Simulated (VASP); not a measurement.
# BeHg2Bi4O8 (a cell with a defect) in VASP: a series of runs

Runs on BeHg2Bi4O8 (a cell with a defect). Level: PBE. Tasks: single point.

Everything below comes from runs of VASP 6.6.1. Logs are shortened: lines on timing, memory, paths and dates and some standing lists are left out, and cuts for length are marked.

## Step 1: Starting point

The cell holds a defect, 15 atoms: a = 6.105 Å, b = 7.279 Å, c = 7.169 Å, α = 101.50°, β = 115.65°, γ = 64.89°.

The cell was built by a generator and needn't be a form met in nature.

## Step 2: Single point, PBE

The input, INCAR:

```
ALGO     = Fast           # electronic algorithm
EDIFF    = 1E-7           # SCF threshold, eV
ENCUT    = 520            # plane-wave cutoff, eV
GGA      = PE             # functional
ISIF     = 2              # what is computed and relaxed
ISMEAR   = -1             # smearing method
LASPH    = T              # aspherical terms in the spheres
LCHARG   = F              # write CHGCAR
LREAL    = Auto         
LWAVE    = F              # write WAVECAR
NBANDS   = 80             # bands
NELM     = 100            # most SCF steps
PREC     = Accurate       # precision mode
SIGMA    = 0.1            # smearing width, eV
```

The input, KPOINTS:

```
k-points
0
Gamma
  3 2 3
```

The input, POSCAR:

```
BeHg2Bi4O8
1.0
   -0.0046880000     -0.0293350000      6.1044470000
    4.6137310000     -4.7193790000      3.0702090000
    4.5276180000      4.6285780000     -3.0770510000
Hg Bi O Be
2 4 8 1
Direct
    0.1768941332      1.0057296786      1.0036116307
    0.6699391547      0.9957698872      0.9920055705
    0.3193128793      0.8429315558      0.5036057567
    0.1656026548      0.5076017512      0.8346235062
    0.6714734006      0.1602828840      0.4945383548
    0.8177937810      0.5050707592      0.1554389523
    0.8731450563      0.8905730187      0.2955264689
    0.7720755456      0.7173347121      0.8685233807
    0.4460725306      0.1341551300      0.6774854915
    0.5233289543      0.3255277840      0.0951080100
    0.2517654375      0.1144644378      0.3146043132
    0.3601301381      0.6798705895      0.0640067858
    0.0462546539      0.8680961388      0.6765431128
    0.9811578528      0.3449319943      0.9202738025
    0.7094875706      0.4764771573      0.4900600374
```

Potentials or basis: VASP PAW PBE potentials, release 64 (Hg, Bi_d, O, Be).

Command:

```bash
$ cat potpaw_PBE.64/Hg/POTCAR potpaw_PBE.64/Bi_d/POTCAR potpaw_PBE.64/O/POTCAR potpaw_PBE.64/Be/POTCAR > POTCAR
$ mpirun -np 1 vasp_std > vasp.out
```

OUTCAR:

```text
EDIFF = 1E-7
   ENCUT = 520
   GGA = PE
   ISIF = 2
   ISMEAR = -1
   LASPH = T
   LREAL = Auto
   NELM = 100
   PREC = Accurate

 ion  position               nearest neighbor table
   1  0.177  0.006  0.004-  11 2.13  12 2.19  13 2.29  14 2.31   2 3.02   2 3.09   6 3.60   4 3.61
                             5 3.61   3 3.62   5 3.86   3 3.89
   2  0.670  0.996  0.992-   8 1.99   7 2.09   9 2.24  10 2.27   1 3.02   1 3.09   3 3.47   5 3.56
                             6 3.60   4 3.68
   3  0.319  0.843  0.504-   7 2.38  13 2.41  11 2.41   9 2.48  15 2.74   8 2.81   2 3.47   5 3.61
                             1 3.62   5 3.79   1 3.89
   4  0.166  0.508  0.835-  12 2.11  10 2.24  14 2.25   8 2.32  13 2.75   9 2.84  15 2.87   1 3.61
                             6 3.63   2 3.68   6 3.75
   5  0.671  0.160  0.495-   9 2.35   7 2.40  15 2.42  13 2.42  11 2.46  10 2.94   2 3.56   1 3.61
                             3 3.61   3 3.79   1 3.86
   6  0.818  0.505  0.155-  14 2.21  12 2.36  10 2.49   8 2.66  15 2.81   7 2.90   1 3.60   2 3.60
                             4 3.63   4 3.75
   7  0.873  0.891  0.296-   2 2.09   3 2.38   5 2.40   6 2.90
   8  0.772  0.717  0.869-   2 1.99   4 2.32   6 2.66   3 2.81
   9  0.446  0.134  0.677-   2 2.24   5 2.35   3 2.48   4 2.84
  10  0.523  0.326  0.095-   4 2.24   2 2.27   6 2.49   5 2.94
  11  0.252  0.114  0.315-   1 2.13   3 2.41   5 2.46
  12  0.360  0.680  0.064-   4 2.11   1 2.19   6 2.36
  13  0.046  0.868  0.677-   1 2.29   3 2.41   5 2.42   4 2.75
  14  0.981  0.345  0.920-   6 2.21   4 2.25   1 2.31
  15  0.709  0.476  0.490-   5 2.42   3 2.74   6 2.81   4 2.87

  LATTYP: Found a triclinic cell.
 ALAT       =     7.1687726922
 B/A-ratio  =     1.2752256076
 C/A-ratio  =     0.8515431506
 COS(alpha) =     0.0014686085
 COS(beta)  =     0.4328124403
 COS(gamma) =     0.6254519660

  Lattice vectors:

 A1 = (   4.5276180000,   4.6285780000,  -3.0770510000)
 A2 = (   9.1413490000,  -0.0908010000,  -0.0068420000)
 A3 = (   0.0046880000,   0.0293350000,  -6.1044470000)

Analysis of symmetry for initial positions (statically):
=====================================================================
 Subroutine PRICEL returns:
 Original cell was already a primitive cell.

 Routine SETGRP: Setting up the symmetry group for a
 triclinic supercell.

 Subroutine GETGRP returns: Found  1 space group operations
 (whereof  1 operations were pure point group operations)
[... 143 lines left out ...]
   EFERMI_NEDOS =   21; number of points for ismear=-14 and -15
   IALGO  =     68    algorithm
   IMIX   =      4    mixing-type and parameters
     AMIX     =   0.40;   BMIX     =  1.00
     AMIX_MAG =   1.60;   BMIX_MAG =  1.00
  volume/ion in A,a.u.               =      17.33       116.96
  Fermi-wavevector in a.u.,A,eV,Ry     =   1.312606  2.480465 23.441937  1.722934
  Thomas-Fermi vector in A             =   2.442986
   LORBIT       =      0    0 simple, 1 ext, 2 COOP (PROOUT), +10 PAW based schemes
   GGA     = PE    functional components
   LHFCALC =     F    Hartree Fock is set to
   AEXX    =    0.0000 exact exchange contribution
   IVDW    =     0    specifies the selected vdW correction
   LEPSILON=     F    determine dielectric tensor
   LRPA    =     F    only Hartree local field effects (RPA)
 non-spin polarized calculation
 RMM-DIIS sequential band-by-band and
  energy-cutoff  :      520.00
  volume of cell :      259.97
 maximum number of plane-waves:      7027
 NGX is ok and might be reduce to    48
   NGX = 23   NGY = 27   NGZ = 27

 number of electron     134.0000007 magnetization

 Free energy of the ion-electron system (eV)
  ---------------------------------------------------
  ext. energy  EPLUGINS =         0.00000000
  ---------------------------------------------------
  free energy    TOTEN  =       -64.00904887 eV

  energy without entropy =      -63.86237551  energy(sigma->0) =      -63.93571219

 E-fermi :   5.0254     XC(G=0): -10.0712

 val. band max:        4.9896649612   @ k =   0.3333  -0.0000  -0.0000
 cond. band min:       5.0279398045   @ k =  -0.0000   0.5000   0.3333
 fundamental gap:      0.0382748432
 Fermi energy:         5.0254340003

 k-point     1 :       0.0000    0.0000    0.0000
  band No.  band energies     occupation
      1     -18.7017      2.00000
      2     -18.6822      2.00000
      3     -18.6560      2.00000
      4     -18.6489      2.00000
      5     -18.6314      2.00000
      6     -18.6162      2.00000
[... 809 lines left out ...]
     78       8.4894      0.00000
     79       8.9577      0.00000
 [bands above 79 left out]

------------------------ aborting loop because EDIFF is reached ----------------------------------------

  FORCE on cell =-STRESS in cart. coord.  units (eV):
  Direction    XX          YY          ZZ          XY          YZ          ZX
  --------------------------------------------------------------------------------------
  -------------------------------------------------------------------------------------
  Total       11.6674711      8.5089884     -8.3046733      0.7104584     -0.5667358      1.1624813
  in kB       71.9053004     52.4399300    -51.1807594      4.3784746     -3.4927286      7.1642402
  external PRESSURE =      24.3881570 kB  Pullay stress =       0.0000000 kB

 VOLUME and BASIS-vectors are now :
 -----------------------------------------------------------------------------
  energy-cutoff  :      520.00
  volume of cell :      259.97
      direct lattice vectors                 reciprocal lattice vectors
    -0.004688000 -0.029335000  6.104447000     0.001196545  0.108078677  0.164335295
     4.613731000 -4.719379000  3.070209000     0.108337261 -0.106258325 -0.000427427
     4.527618000  4.628578000 -3.077051000     0.110470148  0.108391212  0.000605713

 POSITION                                       TOTAL-FORCE (eV/Angst)
 -----------------------------------------------------------------------------------
      0.04196     -0.01551      1.08632        -0.519688     -0.864948      0.062536
      9.08250     -0.12749      4.09438         2.128986     -2.467460      0.387997
      6.16770     -1.65650      2.98758         0.977287     -0.707496     -0.361626
      6.12002      1.46270      0.00118        -0.880696     -0.414106     -0.449286
      2.97544      1.51288      3.06936        -1.750183      1.754770     -1.720460
      3.03020     -1.68815      6.06456        -0.011079     -0.298441     -0.630814
      5.44280     -2.86070      7.15496         0.520157      0.878190     -0.018765
      7.23831      0.61201      4.24297        -2.255700      0.863552     -0.369814
      3.68426      2.48958      1.05025         0.111797      0.605760      0.310309
      1.93006     -1.11143      3.90142        -0.302042      1.321491      0.915007
      1.95134      0.90858      0.92027         0.019477     -0.111449      0.372216
      3.42485     -2.92287      4.08879         1.201701      0.410875      1.084839
      7.06807     -0.96680      0.86584         0.865507     -0.473390      0.579983
      5.75347      2.60291      4.21671        -0.743551      0.250905     -0.541793
      4.41382     -0.00121      4.28597         0.638028     -0.748254      0.379670
 -----------------------------------------------------------------------------------
    total drift:                               -0.003006      0.003497     -0.016508

  FREE ENERGIE OF THE ION-ELECTRON SYSTEM (eV)
  ---------------------------------------------------
  free  energy   TOTEN  =       -64.0090488706 eV

  energy  without entropy=      -63.8623755073  energy(sigma->0) =      -63.93571219
```

stdout:

```text
POSCAR found type information on POSCAR HgBiO Be
 POSCAR found :  4 types and      15 ions
 scaLAPACK will be used
 LDA part: xc-table for (Slater+PW92), standard interpolation
 POSCAR, INCAR and KPOINTS ok, starting setup
 FFT: planning ... GRIDC
 FFT: planning ... GRID_SOFT
 FFT: planning ... GRID
 WAVECAR not read
 entering main loop
```

Run time: 4.4 min. Hardware: 1 thread of Intel Xeon 6975P-C (Granite Rapids), shared host; peak memory 0.44 GiB.

What came out:

```yaml
Free_energy: -64.0090 eV
Pressure: 2.4 GPa
Largest_force: 3.282 eV/Å
Band_gap_on_the_k_mesh: none (metal or under the smearing width)
```

Forces on the atoms (eV/Å):
```
Hg  -0.520 -0.865  0.063
Hg   2.129 -2.467  0.388
Bi   0.977 -0.707 -0.362
Bi  -0.881 -0.414 -0.449
Bi  -1.750  1.755 -1.720
Bi  -0.011 -0.298 -0.631
O    0.520  0.878 -0.019
O   -2.256  0.864 -0.370
O    0.112  0.606  0.310
O   -0.302  1.321  0.915
O    0.019 -0.111  0.372
O    1.202  0.411  1.085
O    0.866 -0.473  0.580
O   -0.744  0.251 -0.542
Be   0.638 -0.748  0.380
```

Caveat: the k mesh is coarse (spacing up to 0.48 Å⁻¹), so the values aren't converged; spin-orbit coupling is left out, which moves the levels of the heavy elements.

## Step 3: Single point, PBE

The input, INCAR:

```
PREC = Accurate ; ENCUT = 520
EDIFF = 1E-6 ; ISMEAR = -1
SIGMA = 0.1 ; LREAL = Auto
LASPH = True ; NELM = 100
ALGO = Fast ; ISIF = 2
LWAVE = False ; LCHARG = False
GGA = PE ; NBANDS = 80
```

The input, KPOINTS:

```
regular mesh
0
Gamma
  3 2 3
```

The input, POSCAR:

```
BeHg2Bi4O8
1.0
   -0.0046880000     -0.0293350000      6.1044470000
    4.6137310000     -4.7193790000      3.0702090000
    4.5276180000      4.6285780000     -3.0770510000
Hg Bi O Be
2 4 8 1
Direct
    0.1775171287      1.0151973956      1.0051231144
    0.6739162009      0.9980385863      0.9911937699
    0.3135548216      0.8486619755      0.5092487662
    0.1722913482      0.5091229272      0.8353976572
    0.6621306110      0.1585194799      0.4877800711
    0.8132698868      0.5034964533      0.1560563224
    0.9034122507      0.8767023404      0.3022561601
    0.7865599891      0.6762169746      0.8316437417
    0.4418995194      0.1357676178      0.6796316204
    0.5574892159      0.3145808733      0.1180797457
    0.2618271459      0.1285711747      0.3124125382
    0.3957992359      0.6843495172      0.0535517627
    0.0445750854      0.8820057138      0.6740886409
    1.0004709288      0.3540836983      0.9441532550
    0.7218650687      0.5201418258      0.5117540034
```

Potentials or basis: VASP PAW PBE potentials, release 64 (Hg, Bi_d, O, Be).

Command:

```bash
$ cat potpaw_PBE.64/Hg/POTCAR potpaw_PBE.64/Bi_d/POTCAR potpaw_PBE.64/O/POTCAR potpaw_PBE.64/Be/POTCAR > POTCAR
$ mpirun -np 1 vasp_std > vasp.out
```

Run time: 3.9 min. Hardware: 1 thread of Intel Xeon 6975P-C (Granite Rapids), shared host; peak memory 0.44 GiB.

The run converged. Its results:

```yaml
Free_energy: -64.6818 eV
Pressure: 2.9 GPa
Largest_force: 2.292 eV/Å
Band_gap_on_the_k_mesh: none (metal or under the smearing width)
```

Forces on the atoms (eV/Å):
```
Hg  -0.838 -0.867  0.135
Hg  -0.505 -0.242  0.604
Bi   1.071 -0.971 -0.218
Bi  -0.721  0.787  0.817
Bi  -0.815  0.462 -0.776
Bi   0.535  0.833 -0.361
O   -0.220 -0.477 -0.166
O    0.474 -2.040 -0.931
O    0.066  0.767  0.118
O    0.543  0.032  0.579
O    0.017  0.538  0.009
O    0.393 -0.286 -0.051
O    0.893  0.047  0.457
O   -1.705  0.908  0.065
Be   0.809  0.510 -0.282
```

Stress tensor (GPa, compression positive):
```
 5.65  0.54 -0.95
 0.54  6.28  2.12
-0.95  2.12 -3.20
```

Levels at points of the mesh, in eV from the Fermi level:
| k point | band 63 | band 64 | band 65 | band 66 | band 67 | band 68 | band 69 | band 70 | band 71 | band 72 |
| --- | --- | --- | --- | --- | --- | --- | --- | --- | --- | --- |
| (0.00, 0.00, 0.00) | -1.95 | -1.81 | -1.34 | -0.56 | 0.03 | 0.56 | 0.85 | 1.24 | 1.47 | 2.17 |
| (0.00, 0.50, 0.00) | -1.75 | -1.56 | -1.05 | -0.85 | -0.32 | 0.27 | 0.79 | 1.35 | 1.50 | 1.63 |

Caveat: the k mesh is coarse (spacing up to 0.48 Å⁻¹), so the values aren't converged; spin-orbit coupling is left out, which moves the levels of the heavy elements.

## Step 4: Single point, PBE

The input, INCAR:

```
SYSTEM = BeHg2Bi4O8
PREC = Accurate
ENCUT = 520
EDIFF = 1E-6
ISMEAR = -1
SIGMA = 0.1
LREAL = Auto
LASPH = .True.
NELM = 100
ALGO = Fast
ISIF = 2
LWAVE = .False.
LCHARG = .True.
GGA = PE
LELF = .True.
LVHAR = .True.
NBANDS = 80
```

The input, KPOINTS:

```
Automatic mesh
0
Gamma
  3 2 3
  0 0 0
```

The input, POSCAR:

```
BeHg2Bi4O8
1.0
   -0.0046880000     -0.0293350000      6.1044470000
    4.6137310000     -4.7193790000      3.0702090000
    4.5276180000      4.6285780000     -3.0770510000
Hg Bi O Be
2 4 8 1
Direct
    0.1771243263      1.0237262607      1.0049760766
    0.6781032984      0.9969907810      0.9894199721
    0.3044353198      0.8534653286      0.5088372625
    0.1824678423      0.5098259947      0.8372758949
    0.6499935388      0.1542897817      0.4831011849
    0.8059971641      0.5055861409      0.1509754276
    0.8967085454      0.8792256120      0.2772041077
    0.7279467355      0.6821793733      0.7583779135
    0.4546664696      0.1213686945      0.7025013966
    0.5982990878      0.3159402001      0.1343593322
    0.2668131030      0.1396740554      0.3062942369
    0.4243399440      0.7036865309      0.0511341601
    0.0591562976      0.8970223376      0.6773392892
    1.0245696255      0.3344224686      0.9339961702
    0.7261774981      0.5750463260      0.5739175124
```

Command:

```bash
$ cat potpaw_PBE.64/Hg/POTCAR potpaw_PBE.64/Bi_d/POTCAR potpaw_PBE.64/O/POTCAR potpaw_PBE.64/Be/POTCAR > POTCAR
$ mpirun -np 1 vasp_std > vasp.out
```

It took 3.7 min on 1 thread of Intel Xeon 6975P-C (Granite Rapids), shared host; peak memory 0.44 GiB.

It converged, with:

| Quantity | Value |
| --- | --- |
| Free energy | -66.2964 eV |
| Pressure | 7.1 GPa |
| Largest force | 2.728 eV/Å |
| Band gap on the k mesh | 0.40 eV, indirect (least direct gap 0.43 eV) |

Forces in eV/Å, atoms in the order of the input:
```
Hg  -1.477 -0.215  0.125
Hg  -0.051  0.235  0.596
Bi   0.866 -2.391 -0.841
Bi  -0.406  1.783  0.972
Bi  -0.062 -0.171  0.350
Bi   0.724  2.520  0.755
O    0.260  0.393 -0.641
O    1.241  0.447 -0.034
O   -0.473 -0.672  0.056
O    0.580 -0.794  0.032
O    0.970  1.222 -0.268
O   -0.257 -0.905 -1.327
O   -0.017 -0.140 -0.171
O    0.391 -1.457  0.293
Be  -2.288  0.145  0.102
```

Stress tensor (GPa, compression positive):
```
 9.73  1.05 -0.01
 1.05 10.81  5.42
-0.01  5.42  0.82
```

Levels at points of the mesh, in eV from the valence-band top:
| k point | band 63 | band 64 | band 65 | band 66 | band 67 | band 68 | band 69 | band 70 | band 71 | band 72 |
| --- | --- | --- | --- | --- | --- | --- | --- | --- | --- | --- |
| (0.00, 0.00, 0.00) | -1.80 | -1.59 | -1.43 | -0.65 | -0.01 | 0.89 | 1.34 | 1.60 | 2.01 | 2.14 |
| (0.00, 0.50, 0.00) | -1.73 | -1.53 | -1.03 | -0.73 | -0.06 | 0.75 | 1.14 | 1.61 | 1.77 | 2.04 |

Caveat: the k mesh is coarse (spacing up to 0.48 Å⁻¹), so the values aren't converged; spin-orbit coupling is left out, which as a rule narrows the gap of such compounds by several tenths of an eV.
